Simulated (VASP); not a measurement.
Computed with LDA (Ceperley-Alder, Perdew-Zunger), VASP's LDA PAW potentials (set 64) (plane waves; VASP).

Input for VASP

INCAR:
```
EDIFF = 1E-6   # SCF stop (eV)
ISMEAR = 0   # Gaussian
LREAL = F
NELM = 100   # most electronic steps
SYSTEM = Li2O
ENCUT = 400   # plane-wave cut-off (eV)
ISIF = 2   # forces and stress, cell fixed
PREC = Accurate
SIGMA = 0.05   # width (eV)
LCHARG = F
LWAVE = F
ALGO = Normal   # blocked Davidson
LASPH = T   # aspherical one-centre terms
```

### KPOINTS
```
Automatic mesh
0
Gamma
11 11 11
0 0 0
```

### POSCAR
```
Li2O
1
    1.8120000000     1.0461590000     2.6566670000
   -1.8120000000     1.0461590000     2.6566670000
    0.0000000000    -2.0923170000     2.6566670000
O Li
1 2
Direct
  0.0000000000   0.0000000000   0.0000000000
  0.2500000000   0.2500000000   0.2500000000
  0.7500000000   0.7500000000   0.7500000000
```

POTCAR, in this order: O Li_sv (LDA.64 set). Program: vasp_std.

At this cut-off the stress carries a Pulay error, which pulls relaxed volumes low.

Problem. Predict the energy per atom (σ→0), pressure, largest force, band gap (on the k-mesh).

Solution. 
| Quantity | Value |
|---|---|
| energy per atom (σ→0) | -5.112 eV/atom |
| band gap (on the k-mesh) | 3.85 eV |
| pressure | -21.43 GPa |
| largest force | 0.115 eV/Å |

### OSZICAR
```
...
DAV:   6    -0.154895371575E+02    0.16817E+01   -0.10912E+01  2972   0.190E+01    0.345E+00
DAV:   7    -0.153795009105E+02    0.11004E+00   -0.48601E-01  3204   0.497E+00    0.148E+00
DAV:   8    -0.153381265649E+02    0.41374E-01   -0.92974E-02  3206   0.324E+00    0.335E-01
DAV:   9    -0.153372509927E+02    0.87557E-03   -0.61099E-03  4164   0.707E-01    0.122E-01
DAV:  10    -0.153375924760E+02   -0.34148E-03   -0.73793E-04  3246   0.285E-01    0.115E-01
DAV:  11    -0.153374079470E+02    0.18453E-03   -0.26146E-04  3234   0.191E-01    0.107E-02
DAV:  12    -0.153374075088E+02    0.43819E-06   -0.36912E-06  4290   0.198E-02
   1 F= -.15337408E+02 E0= -.15337408E+02  d E =-.126552E-23
```

The structure comes from a Li2O entry of the Crystallography Open Database, whose conditions weren't checked. It is a rhombohedrally distorted and strongly stretched antifluorite cell, not the ordinary cubic Li2O, so the pressure and gap don't describe the material at ambient conditions. The cell was not relaxed at this level.
